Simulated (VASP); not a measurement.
Runs of VASP 6.6.1 on HfBeTe. The structure is hexagonal, space group P-6m2 (No. 187). Conventional cell: a = 3.991 Å, b = 3.991 Å, c = 4.186 Å, α = 90.00°, β = 90.00°, γ = 120.00°. Hf (site symmetry -6m2) has 6 Be at 3.11 Å and 6 Te at 3.11 Å as nearest neighbours. Be (site symmetry -6m2) has 3 Te at 2.30 Å as nearest neighbours. Te (site symmetry -6m2) is surrounded by 3 Be at 2.30 Å. The cell was built by a generator and needn't be a form met in nature.

```csv
task,level,potentials or basis,spin,cell,k mesh,cutoff (eV),smearing,other keys,gap on the mesh (eV),pressure (GPa),relaxed volume (Å³/atom)
density of states,rSCAN+D4,"VASP PAW PBE potentials, release 54 (Hf_pv, Be, Te)","non-collinear, zero start",volume scaled by 0.8,6 × 6 × 5,520,tetrahedron,EDIFF = 1e-05; NBANDS = 42,none,(a),-
relaxation of cell and atoms,optPBE-vdW,"VASP PAW PBE potentials, release 64 (Hf_sv_GW, Be_sv_GW, Te_GW)",off,relaxed,8 × 8 × 7,680,methfessel-paxton 0.1 eV,-,none,0.0,18.94
relaxation of cell and atoms,PBE,"VASP PAW PBE potentials, release 64 (Hf_pv, Be, Te)",off,relaxed,8 × 8 × 7,600,methfessel-paxton 0.1 eV,-,none,0.0,18.80
single point,PBE,"VASP PAW PBE potentials, release 64 (Hf_pv, Be, Te)",off,as given,8 × 8 × 7,520,fermi-dirac 0.05 eV,-,none,-0.8,-
```

Question: Estimate the missing entries.

Answer: (a) 26.0.

Caveats: the PAW data sets were made with another functional, which shifts forces and pressure a little (some runs); pairwise dispersion overbinds metals, which lowers pressure and volume (some runs); tetrahedron occupations give inexact forces and stress in metals (some runs).

A k mesh can miss the band edges, and the runs leave out spin-orbit coupling on Hf, Te.

A gap of «none» marks a metal or a gap under the smearing width.

The runs don't all hold the same shells in valence.

Timing: 4 timed runs behind this (inputs of 3 atoms) took 15 s to 11 min of wall time each, on one MPI rank of Intel Xeon 6975P-C (Granite Rapids). Among them: PBE single point, 15 s; PBE cell relaxation, 78 s; optPBE-vdW cell relaxation, 11 min. Launch command of the longest: `mpirun -np 1 vasp_std > vasp.out`. The times give a sense of scale, and aren't a controlled comparison. The hosts were shared, so the times are rough.
